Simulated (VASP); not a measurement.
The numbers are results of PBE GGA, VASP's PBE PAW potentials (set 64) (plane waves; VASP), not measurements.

VASP ran on this input.

**INCAR**
```
ALGO=Normal
EDIFF=1E-7
ENCUT=400
GGA=PE
ICHARG=11
ISMEAR=0
LASPH=T
LCHARG=F
LMAXMIX=4
LORBIT=11
LREAL=F
LWAVE=F
NELM=100
PREC=Accurate
SIGMA=0.05
SYSTEM=Ge
```

File POSCAR:
```
Ge
1.0
  0.0000000000   2.8743122359   2.8743122359
  2.8743122359   0.0000000000   2.8743122359
  2.8743122359   2.8743122359   0.0000000000
Ge
2
direct
  0.0000000000   0.0000000000   0.0000000000
  0.2500000000   0.2500000000   0.2500000000
```

KPOINTS:
```
k-points along high-symmetry lines
15
Line-mode
Reciprocal
  0.000000   0.000000   0.000000 ! GAMMA
  0.500000   0.000000   0.500000 ! X

  0.500000   0.000000   0.500000 ! X
  0.625000   0.250000   0.625000 ! U

  0.375000   0.375000   0.750000 ! K
  0.000000   0.000000   0.000000 ! GAMMA

  0.000000   0.000000   0.000000 ! GAMMA
  0.500000   0.500000   0.500000 ! L

  0.500000   0.500000   0.500000 ! L
  0.500000   0.250000   0.750000 ! W

  0.500000   0.250000   0.750000 ! W
  0.500000   0.000000   0.500000 ! X
```

POTCAR, in this order: Ge_d (PBE.64 set). Program: vasp_std. Read from the step before: CHGCAR.

The run wrote:

File OSZICAR:
```
       N       E                     dE             d eps       ncg     rms          rms(c)
DAV:   1     0.150460781520E+03    0.15046E+03   -0.13656E+04  3328   0.365E+03
DAV:   2     0.117654900037E+02   -0.13870E+03   -0.13678E+03  3258   0.478E+02
DAV:   3    -0.666228356902E+01   -0.18428E+02   -0.18124E+02  3556   0.137E+02
DAV:   4    -0.726487436525E+01   -0.60259E+00   -0.59560E+00  3570   0.280E+01
DAV:   5    -0.727623289719E+01   -0.11359E-01   -0.11351E-01  3674   0.388E+00
DAV:   6    -0.727655980774E+01   -0.32691E-03   -0.32690E-03  3690   0.589E-01
DAV:   7    -0.727657585047E+01   -0.16043E-04   -0.16042E-04  4012   0.118E-01
DAV:   8    -0.727657634667E+01   -0.49620E-06   -0.49691E-06  3644   0.183E-02
DAV:   9    -0.727657637521E+01   -0.28544E-07   -0.27986E-07  2876   0.395E-03
   1 F= -.72765764E+01 E0= -.72746795E+01  d E =-.379370E-02
```

OUTCAR:
```
 val. band max:        4.5368771453   @ k =   0.0000   0.0000   0.0000

 cond. band min:       4.5805070056   @ k =   0.5000   0.5000   0.5000



 k-point     1 :       0.0000    0.0000    0.0000
  band No.  band energies     occupation
      1     -20.2098      2.00000
      2     -20.2098      2.00000
      3     -20.2098      2.00000
      4     -20.1777      2.00000
      5     -20.1777      2.00000
      6     -19.9919      2.00000
      7     -19.9919      2.00000
      8     -19.9919      2.00000
      9     -19.9819      2.00000
     10     -19.9819      2.00000
     11      -7.8796      2.00000
     12       4.1419      2.00000
     13       4.5369      1.30510
     14       4.5369      1.30487
     15       4.5369      1.30487
     16       7.0700      0.00000
     17       7.0700      0.00000
     18       7.0700      0.00000

 k-point     2 :       0.0357    0.0000    0.0357
  band No.  band energies     occupation
      1     -20.2110      2.00000
      2     -20.2105      2.00000
      3     -20.2105      2.00000
      4     -20.1771      2.00000
      5     -20.1756      2.00000
      6     -19.9968      2.00000
      7     -19.9912      2.00000
      8     -19.9912      2.00000
      9     -19.9825      2.00000
     10     -19.9783      2.00000
     11      -7.8597      2.00000
     12       3.6493      2.00000
     13       4.4420      1.99790
     14       4.4420      1.99790
     15       5.0229      0.00000
     16       7.0033      0.00000
     17       7.1903      0.00000
     18       7.1903      0.00000

 k-point     3 :       0.0714    0.0000    0.0714
  band No.  band energies     occupation
      1     -20.2131      2.00000
      2     -20.2118      2.00000
      3     -20.2118      2.00000
      4     -20.1752      2.00000
      5     -20.1699      2.00000
      6     -20.0059      2.00000
      7     -19.9893      2.00000
      8     -19.9893      2.00000
      9     -19.9842      2.00000
     10     -19.9734      2.00000
...
```

The density is held fixed in this step, so its total energy and stress have no physical meaning.

The compound is Ge in the diamond structure. It was relaxed first. The band edges printed at the top of the OUTCAR don't give a gap: bands 13 to 15 meet at Γ and are partly filled, so PBE without spin–orbit coupling makes Ge gapless here, while real Ge is a semiconductor.
